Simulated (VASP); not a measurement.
Data:

```xyz
15
Lattice="3.8812 0.0000 0.0000 -1.9406 3.3612 0.0000 0.0000 0.0000 31.1196" Properties=species:S:1:pos:R:3 pbc="T T T"
F      0.0000     0.0000     8.4252
F      1.9406     1.1204    11.5988
F      0.0000     2.2408    10.0123
F      0.0000     2.2408    14.7670
F      0.0000     0.0000    13.1817
F      0.0000     0.0000    17.9379
F      1.9406     1.1204    16.3526
F      1.9406     1.1204    21.1074
F      0.0000     2.2408    19.5208
F      0.0000     0.0000    22.6944
Cd     1.9406     1.1204     9.2239
Cd     0.0000     2.2408    12.3915
Cd     0.0000     0.0000    15.5598
Cd     1.9406     1.1204    18.7281
Cd     0.0000     2.2408    21.8957
```

The numbers are results of PBE GGA, VASP's PBE PAW potentials (set 64) (plane waves; VASP 6.6.1), not measurements. Numerical set-up: PREC = Normal, 450 eV cut-off, 6×6×1 Γ-centred mesh, Gaussian smearing of 0.050 eV, potentials F Cd.

### Question
Predict the energy per atom (σ→0).

### Answer

energy per atom (σ→0): -3.604 eV/atom

Total energies compare only between runs with the same potentials, cut-off and functional.

The cell is a thin slab with vacuum, built from CdF2 (fluorite): (111) face.
